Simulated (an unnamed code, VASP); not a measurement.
Given: the input of a run of VASP 6.6.1 on TiSe.

The input INCAR:

```
ALGO     = Normal         # electronic algorithm
EDIFF    = 1E-7           # SCF threshold, eV
ENCUT    = 520            # plane-wave cutoff, eV
GGA      = PS             # functional
ISIF     = 2              # what is computed and relaxed
ISMEAR   = -1             # smearing method
LASPH    = True           # aspherical terms in the spheres
LCHARG   = False          # write CHGCAR
LREAL    = False          # projectors in reciprocal space
LWAVE    = False          # write WAVECAR
NBANDS   = 26             # bands
NELM     = 60             # most SCF steps
PREC     = Accurate       # precision mode
SIGMA    = 0.05           # smearing width, eV
```

The input KPOINTS:

```
k-points
0
Gamma
  9 9 5
```

File POSCAR:

```
TiSe
1.0
    3.5351133742      0.0000000000      0.0000000000
   -1.7675566871      3.0614979874      0.0000000000
    0.0000000000      0.0000000000      6.1782537757
Se Ti
2 2
Direct
    0.6666666667      0.3333333333      0.7500000000
    0.3333333333      0.6666666667      0.2500000000
    0.0000000000      0.0000000000      0.5000000000
    0.0000000000      0.0000000000      0.0000000000
```

Potentials or basis: VASP PAW PBE potentials, release 64 (Se, Ti_sv).

Command:

```bash
$ cat potpaw_PBE.64/Se/POTCAR potpaw_PBE.64/Ti_sv/POTCAR > POTCAR
$ mpirun -np 1 vasp_std > vasp.out
```

Problem. Translate it to the unnamed code. Potentials there: unnamed-code PAW.

Solution. As run (the cutoff follows the program's own potentials):

The input input.yaml:

```yaml
crystal:
  lattice:
    - [3.5351133742, 0.0, 0.0]
    - [-1.7675566871, 3.0614979874, 0.0]
    - [0.0, 0.0, 6.1782537757]
  atoms:
    - { symbol: Se, position: [0.6666666667, 0.3333333333, 0.75] }
    - { symbol: Se, position: [0.3333333333, 0.6666666667, 0.25] }
    - { symbol: Ti, position: [0.0, 0.0, 0.5] }
    - { symbol: Ti, position: [0.0, 0.0, 0.0] }
hamiltonian:
  xc: pbesol
  pseudopotentials: { kind: paw }
kpoints:
  mp_grid: { grid: [9, 9, 5] }
scf:
  occupations: { method: fermi_dirac, width: 0.05 }
output:
  forces: true
  stress: true
  eigenvalues: true
```

Potentials or basis: unnamed-code PAW.

Run with:

```bash
$ dft run input.yaml --threads 1 --pin off --max-ram 3584MiB --backend cpu --events-out ev --progress --plain --runs-dir out
```

Both were run:

|  | VASP | unnamed code | unnamed code less VASP |
| --- | --- | --- | --- |
| gap on the k mesh at the Fermi level (eV) | none | none | - |
| pressure (GPa) | 2.2 | 1.9 | -0.29 |
| largest component of the traceless stress (GPa) | 7.31 | 7.30 | -0.007 |

A gap of «none» marks a metal or a gap that the smearing closes. With one functional, cell and mesh, what is left measures potentials, basis and numerics. The two sets of potentials don't hold the same shells in valence.

Caveats: the PAW data sets were made with another functional, which shifts forces and pressure a little (VASP); the PAW data sets come from PBE, with cores solved anew for the run's functional, which leaves a small shift of forces and pressure (unnamed code).

Cost of the runs:

|  | VASP | unnamed code |
| --- | --- | --- |
| wall time | not given | 4.1 s |
| run on | 1 core | 1 thread |
| processor | Intel Xeon Platinum 8559C (Emerald Rapids) | Intel Xeon at 2.3 GHz |
| launch command | `mpirun -np 1 vasp_std > vasp.out` | `dft run input.yaml --threads 1 --pin off --max-ram 3584MiB --backend cpu --events-out ev --progress --plain --runs-dir out` |

Each run was timed once on a shared host, so it is rough. A time includes anything else that the run computed. The unnamed code was a development build.
